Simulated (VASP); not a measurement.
Data:

```yaml
crystal:
  lattice:
    - [0.00000, 3.01000, 3.01000]
    - [3.01000, 0.00000, 3.01000]
    - [3.01000, 3.01000, 0.00000]
  atoms:
    - { symbol: Sr, position: [0.00000, 0.00000, 0.00000] }
    - { symbol: S, position: [0.50000, 0.50000, 0.50000] }
```

Level of theory: PBE GGA, VASP's PBE PAW potentials (set 64) (plane waves; VASP 6.6.1). Run with 400 eV cut-off, 7×7×7 Γ-centred mesh, Gaussian smearing of 0.050 eV, potentials Sr_sv S.

### Question
Give the stress tensor in GPa (positive for a compressed cell).

### Answer

```
1.07  0.00  0.00
0.00  1.07  0.00
0.00  0.00  1.07
```
The pressure is its mean diagonal, 1.07 GPa.

The compound is SrS in the rock salt structure. The cell was not relaxed at this level.
